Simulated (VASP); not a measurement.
These are PBE GGA, VASP's PBE PAW potentials (set 64) (plane waves; VASP) values and carry that method's errors.

VASP input:

KPOINTS:
```
Automatic mesh
0
gamma
5 4 1
0 0 0
```

**INCAR**
```
ALGO = Normal
DIPOL = 0.5 0.5 0.5
EDIFF = 1E-6
ENCUT = 400
GGA = PE
IDIPOL = 3
ISMEAR = 0
LASPH = T
LCHARG = F
LDIPOL = T
LMAXMIX = 4
LORBIT = 11
LREAL = F
LVHAR = T
LWAVE = F
NELM = 100
NELMIN = 4
PREC = Normal
SIGMA = 0.05
SYSTEM = NaBr(110) slab
```

POSCAR:
```
NaBr(110) slab
55.8708260
  0.0762974264   0.0000000000   0.0000000000
  0.0000000000   0.1079008675   0.0000000000
  0.0000000000   0.0000000000   0.5000000044
Na Br
6 6
Cart
  0.0000000000   0.0000000000   0.1586745537
  0.0381487132   0.0539504337   0.1899773912
  0.0000000000   0.0000000000   0.2321626724
  0.0381487132   0.0539504337   0.2678373320
  0.0000000000   0.0000000000   0.3100226132
  0.0381487132   0.0539504337   0.3413254507
  0.0381487132   0.0000000000   0.1931038765
  0.0000000000   0.0539504337   0.1536413213
  0.0381487132   0.0000000000   0.2699406675
  0.0000000000   0.0539504337   0.2300593369
  0.0381487132   0.0000000000   0.3463586831
  0.0000000000   0.0539504337   0.3068961280
```

POTCAR, in this order: Na_pv Br (PBE.64 set). Program: vasp_std. Read from the step before: WAVECAR.

Question: Predict the energy per atom (σ→0), band gap (on the k-mesh).

Answer: 
```yaml
energy per atom (σ→0): -2.991 eV/atom
band gap (on the k-mesh): 3.59 eV
```

OSZICAR:
```
       N       E                     dE             d eps       ncg     rms          rms(c)
DAV:   1    -0.358932886764E+02   -0.35893E+02   -0.55159E-05   906   0.329E-02    0.770E-03
DAV:   2    -0.358932879475E+02    0.72893E-06   -0.15190E-05   814   0.130E-02    0.450E-03
DAV:   3    -0.358932868997E+02    0.10478E-05   -0.91510E-07   698   0.449E-03    0.320E-03
DAV:   4    -0.358932857642E+02    0.11356E-05   -0.28866E-06   766   0.767E-03    0.163E-03
DAV:   5    -0.358932858646E+02   -0.10043E-06   -0.12985E-06   700   0.401E-03
   1 F= -.35893286E+02 E0= -.35893286E+02  d E =-.202588E-17
```

The cell is a thin slab with vacuum, built from NaBr (rock salt): (110) face.
